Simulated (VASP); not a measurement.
Computed with PBE GGA, VASP's PBE PAW potentials (set 64) (plane waves; VASP).

VASP input:

### POSCAR
```
SiS2
1.0
 -2.7933394599   3.1063540693   5.4732780495
  2.7933394599  -3.1063540693   5.4732780495
  2.7933394599   3.1063540693  -5.4732780495
Si S
2 4
Cart
  1.3966697299   3.1063540693   5.4732780495
 -1.3966697299   3.1063540693   5.4732780495
  2.7933394599   1.9562761780   4.3178607864
  2.7933394599   1.1500778913  -1.1554172631
 -0.0000000000   1.9562761780   6.6286953126
 -0.0000000000   1.1500778913   1.1554172631
```

**INCAR**
```
! general
SYSTEM  = SiS2
PREC    = Accurate
ENCUT   = 400
LREAL   = .False.
LASPH   = .True.
NBANDS  = 60

! electronic loop
EDIFF   = 1E-7
NELM    = 100
ALGO    = Normal

! smearing
ISMEAR  = 0
SIGMA   = 0.01

! functional
GGA     = PE

! output
LWAVE   = .False.
LCHARG  = .False.
NEDOS   = 1001

! other
LOPTICS = .True.
CSHIFT  = 0.1
```

KPOINTS:
```
Automatic mesh
0
G
7 7 7
```

POTCAR, in this order: Si S (PBE.64 set). Program: vasp_std.

Without a dispersion term in the relaxation, distances and binding between the weakly bound layers, chains or molecules are unreliable, and so is what depends on them.

Question: What does the run give for the energy per atom (σ→0)?

Answer: 
```json
{
  "energy per atom (σ→0)": "-5.241 eV/atom"
}
```

### OSZICAR
```
...
DAV:  11    -0.314443551363E+02   -0.11210E-03   -0.20470E-04  8336   0.400E-02    0.834E-02
DAV:  12    -0.314443518841E+02    0.32522E-05   -0.14497E-05  9612   0.970E-03    0.352E-02
DAV:  13    -0.314443549946E+02   -0.31105E-05   -0.30234E-06  8320   0.514E-03    0.204E-02
DAV:  14    -0.314443552767E+02   -0.28211E-06   -0.30483E-07  9988   0.145E-03    0.112E-02
DAV:  15    -0.314443554100E+02   -0.13334E-06   -0.99433E-08  8048   0.916E-04    0.631E-04
DAV:  16    -0.314443554489E+02   -0.38872E-07   -0.11870E-08  6740   0.289E-04
   1 F= -.31444355E+02 E0= -.31444355E+02  d E =-.445187E-14
 imaginary and real dielectric function
```

The compound is SiS2 in the sg72 structure. It was relaxed first, which changed the volume by +27 %.
